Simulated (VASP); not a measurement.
A 71-atom supercell of SiC (4h) holds C vacancy in charge state +0. It is relaxed twice with PBE, once without spin polarisation (0 μB) and once with the total moment held at 2 μB. The energies compared are single points at the level below, on those PBE geometries. Level of theory: HSE06 screened hybrid, VASP's PBE PAW potentials (set 64) (plane waves; VASP 6.6.1). Run with PREC = Normal, LREAL = Auto, ISYM = 0, EDIFF = 1E-5, 400 eV cut-off, 1×1×1 Γ-centred mesh, Gaussian smearing of 0.050 eV, potentials Si C.

The supercell is sampled at Γ alone, which is coarse: total energies, pressure and levels can be off, energies of defects by several tenths of an eV.

### Question
Which spin state lies lower, and by how much?

### Answer
The state with 0 μB lies lower, by 0.39 eV.

The cell is a supercell with a defect, built from SiC (4h). The cell's shape comes from a PBE relaxation.
